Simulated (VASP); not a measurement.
OSZICAR of a VASP run on CsI (CsCl type):

### OSZICAR
```
...
RMM:  11    -0.660602498580E+02   -0.74255E-08   -0.22134E-05   462   0.202E-03
RMM:  12    -0.660602498616E+02   -0.35420E-08   -0.15910E-04   445   0.203E-03
RMM:  13    -0.660602498626E+02   -0.10317E-08    0.10666E-04   431   0.202E-03
 Linear response G [H, r] |phi>, progress :
  Direction:   2
       N       E                     dE             d eps       ncg     rms
RMM:   1    -0.709751939213E+02   -0.70975E+02    0.22415E+02   946   0.761E+01
RMM:   2    -0.710706813542E+02   -0.95487E-01   -0.44279E+00   840   0.145E+01
RMM:   3    -0.711687225538E+02   -0.98041E-01   -0.12285E-01   860   0.234E+00
RMM:   4    -0.711703565633E+02   -0.16340E-02   -0.58117E-03   878   0.462E-01
RMM:   5    -0.711704620275E+02   -0.10546E-03   -0.33942E-04   892   0.101E-01
RMM:   6    -0.711704660666E+02   -0.40391E-05   -0.89157E-06   895   0.213E-02
RMM:   7    -0.711704661910E+02   -0.12442E-06    0.66939E-06   881   0.626E-03
RMM:   8    -0.711704661546E+02    0.36446E-07    0.14643E-05   792   0.270E-03
RMM:   9    -0.711704661377E+02    0.16825E-07    0.24515E-05   687   0.199E-03
RMM:  10    -0.711704661341E+02    0.35874E-08   -0.78553E-05   587   0.183E-03
RMM:  11    -0.711704660534E+02    0.80757E-07   -0.78386E-04   505   0.181E-03
RMM:  12    -0.711704670771E+02   -0.10237E-05   -0.19833E-03   473   0.182E-03
 Linear response G [H, r] |phi>, progress :
  Direction:   3
       N       E                     dE             d eps       ncg     rms
RMM:   1    -0.777922176284E+02   -0.77792E+02    0.18272E+02   896   0.754E+01
RMM:   2    -0.796235793037E+02   -0.18314E+01   -0.43196E+00   820   0.138E+01
RMM:   3    -0.797218730072E+02   -0.98294E-01   -0.11696E-01   840   0.218E+00
RMM:   4    -0.797235657199E+02   -0.16927E-02   -0.51211E-03   862   0.416E-01
RMM:   5    -0.797236749071E+02   -0.10919E-03   -0.30465E-04   880   0.884E-02
RMM:   6    -0.797236788701E+02   -0.39631E-05   -0.32786E-05   875   0.187E-02
RMM:   7    -0.797236791137E+02   -0.24359E-06   -0.24907E-05   838   0.583E-03
RMM:   8    -0.797236791426E+02   -0.28895E-07   -0.39330E-05   730   0.281E-03
RMM:   9    -0.797236791731E+02   -0.30470E-07   -0.10002E-04   642   0.222E-03
RMM:  10    -0.797236794508E+02   -0.27769E-06   -0.12038E-04   548   0.210E-03
RMM:  11    -0.797236792980E+02    0.15273E-06   -0.50826E-04   489   0.209E-03
RMM:  12    -0.797236774300E+02    0.18680E-05   -0.31711E-04   475   0.208E-03
 Linear response to external field (no local field effect), progress :
  Direction:   1
       N       E                     dE             d eps       ncg     rms          rms(c)
RMM:   1    -0.567384696744E+00   -0.56738E+00   -0.12677E+00   994   0.328E+00
RMM:   2    -0.564067727296E+00    0.33170E-02   -0.11604E-02   823   0.561E-01
RMM:   3    -0.564105997949E+00   -0.38271E-04   -0.25354E-04   804   0.835E-02
RMM:   4    -0.564107828060E+00   -0.18301E-05   -0.96322E-06   842   0.135E-02
RMM:   5    -0.564107785494E+00    0.42566E-07   -0.53055E-07   838   0.324E-03
RMM:   6    -0.564107788547E+00   -0.30525E-08   -0.51868E-08   744   0.637E-04
 Linear response to external field (no local field effect), progress :
  Direction:   2
       N       E                     dE             d eps       ncg     rms          rms(c)
RMM:   1    -0.681683140558E+00   -0.68168E+00   -0.16026E+00   982   0.347E+00
RMM:   2    -0.678892076106E+00    0.27911E-02   -0.14407E-02   853   0.626E-01
RMM:   3    -0.678928562437E+00   -0.36486E-04   -0.30755E-04   824   0.915E-02
RMM:   4    -0.678930622476E+00   -0.20600E-05   -0.12232E-05   867   0.149E-02
RMM:   5    -0.678930580959E+00    0.41517E-07   -0.62194E-07   859   0.351E-03
RMM:   6    -0.678930583366E+00   -0.24074E-08   -0.45776E-08   762   0.700E-04
 Linear response to external field (no local field effect), progress :
  Direction:   3
       N       E                     dE             d eps       ncg     rms          rms(c)
RMM:   1    -0.954324813812E+00   -0.95432E+00   -0.26224E+00   936   0.386E+00
RMM:   2    -0.953342270156E+00    0.98254E-03   -0.22881E-02   838   0.696E-01
RMM:   3    -0.953416797700E+00   -0.74528E-04   -0.46475E-04   819   0.925E-02
RMM:   4    -0.953419839727E+00   -0.30420E-05   -0.17862E-05   855   0.160E-02
RMM:   5    -0.953419795116E+00    0.44611E-07   -0.11512E-06   837   0.351E-03
RMM:   6    -0.953419797637E+00   -0.25215E-08   -0.18002E-07   685   0.783E-04
RMM:   7    -0.953419797265E+00    0.37267E-09   -0.12958E-07   558   0.314E-04
RMM:   8    -0.953419797155E+00    0.10936E-09   -0.36586E-08   468   0.217E-04
 Linear response to external field, progress :
  Direction:   1
       N       E                     dE             d eps       ncg     rms          rms(c)
RMM:   1    -0.734520829684E+00   -0.73452E+00   -0.18314E+00  1925   0.354E+00
RMM:   2    -0.732100712867E+00    0.24201E-02   -0.16242E-02  1659   0.623E-01    0.174E+00
RMM:   3    -0.663309388206E+00    0.68791E-01   -0.10674E-01  1566   0.158E+00    0.853E-01
RMM:   4    -0.688688512004E+00   -0.25379E-01   -0.10023E-01  1554   0.151E+00    0.196E-01
RMM:   5    -0.714010981796E+00   -0.25322E-01   -0.25365E-03  1613   0.385E-01    0.328E-02
RMM:   6    -0.714993573304E+00   -0.98259E-03   -0.89274E-05  1693   0.511E-02    0.256E-02
RMM:   7    -0.715467137453E+00   -0.47356E-03   -0.76207E-06  1682   0.197E-02    0.146E-02
RMM:   8    -0.716015675795E+00   -0.54854E-03   -0.37373E-06  1572   0.144E-02    0.225E-03
RMM:   9    -0.716031891629E+00   -0.16216E-04   -0.38419E-07  1735   0.390E-03    0.905E-04
RMM:  10    -0.716034907629E+00   -0.30160E-05   -0.10944E-07  1772   0.125E-03    0.165E-04
RMM:  11    -0.716031940019E+00    0.29676E-05   -0.72442E-08  1543   0.335E-04    0.105E-04
RMM:  12    -0.716032087284E+00   -0.14727E-06   -0.86340E-08  1346   0.210E-04    0.281E-05
RMM:  13    -0.716031497282E+00    0.59000E-06    0.63638E-08   975   0.161E-04    0.853E-06
 Linear response to external field, progress :
  Direction:   2
       N       E                     dE             d eps       ncg     rms          rms(c)
RMM:   1    -0.734421999674E+00   -0.73442E+00   -0.18305E+00  1923   0.354E+00
RMM:   2    -0.732099860188E+00    0.23221E-02   -0.16386E-02  1661   0.627E-01    0.174E+00
RMM:   3    -0.663327052251E+00    0.68773E-01   -0.10664E-01  1565   0.158E+00    0.853E-01
RMM:   4    -0.688687458633E+00   -0.25360E-01   -0.99982E-02  1550   0.151E+00    0.196E-01
RMM:   5    -0.714061894235E+00   -0.25374E-01   -0.25424E-03  1613   0.385E-01    0.327E-02
RMM:   6    -0.714991893131E+00   -0.93000E-03   -0.89312E-05  1688   0.510E-02    0.258E-02
RMM:   7    -0.715456215325E+00   -0.46432E-03   -0.73966E-06  1679   0.193E-02    0.150E-02
RMM:   8    -0.716015910269E+00   -0.55969E-03   -0.38742E-06  1565   0.147E-02    0.222E-03
RMM:   9    -0.716032389322E+00   -0.16479E-04   -0.34891E-07  1733   0.394E-03    0.938E-04
RMM:  10    -0.716035406300E+00   -0.30170E-05   -0.46763E-08  1764   0.128E-03    0.156E-04
RMM:  11    -0.716032352342E+00    0.30540E-05    0.34322E-08  1541   0.327E-04    0.109E-04
RMM:  12    -0.716032620582E+00   -0.26824E-06   -0.16769E-08  1392   0.211E-04    0.321E-05
RMM:  13    -0.716031990987E+00    0.62959E-06    0.39070E-07   938   0.151E-04    0.560E-06
 Linear response to external field, progress :
  Direction:   3
       N       E                     dE             d eps       ncg     rms          rms(c)
RMM:   1    -0.734449615266E+00   -0.73445E+00   -0.18307E+00  1929   0.354E+00
RMM:   2    -0.732101035632E+00    0.23486E-02   -0.16261E-02  1661   0.624E-01    0.174E+00
RMM:   3    -0.663316162902E+00    0.68785E-01   -0.10672E-01  1565   0.158E+00    0.853E-01
RMM:   4    -0.688705030118E+00   -0.25389E-01   -0.10032E-01  1552   0.151E+00    0.196E-01
RMM:   5    -0.714017713428E+00   -0.25313E-01   -0.25448E-03  1608   0.385E-01    0.331E-02
RMM:   6    -0.714995871802E+00   -0.97816E-03   -0.90101E-05  1688   0.512E-02    0.261E-02
RMM:   7    -0.715453036320E+00   -0.45716E-03   -0.73977E-06  1686   0.193E-02    0.152E-02
RMM:   8    -0.716014949776E+00   -0.56191E-03   -0.39437E-06  1570   0.148E-02    0.218E-03
RMM:   9    -0.716031756119E+00   -0.16806E-04   -0.39427E-07  1728   0.392E-03    0.958E-04
RMM:  10    -0.716035205649E+00   -0.34495E-05   -0.15272E-07  1760   0.131E-03    0.152E-04
RMM:  11    -0.716031900383E+00    0.33053E-05   -0.23260E-07  1551   0.333E-04    0.111E-04
RMM:  12    -0.716032134223E+00   -0.23384E-06   -0.49297E-07  1423   0.221E-04    0.344E-05
RMM:  13    -0.716031518237E+00    0.61599E-06   -0.69467E-07   920   0.154E-04    0.637E-06
```

**Question.** Do the RMM lines mean that the ground state was solved with ALGO = Fast or VeryFast?

**Answer.** No. They belong to the linear-response steps (LEPSILON = .TRUE.), which print RMM under ALGO = Normal too. The INCAR had ALGO = Normal, which solves the ground state by blocked Davidson.

**Question.** Is the last E in the log the crystal's total energy?

**Answer.** No. It belongs to the linear response to an external field along direction 3. The run converged, with EDIFF = 1E-8 and NELM = 100 (PBEsol GGA, plane waves, VASP's PBE PAW potentials (set 64)).

The compound is CsI in the CsCl type structure. It was relaxed first.
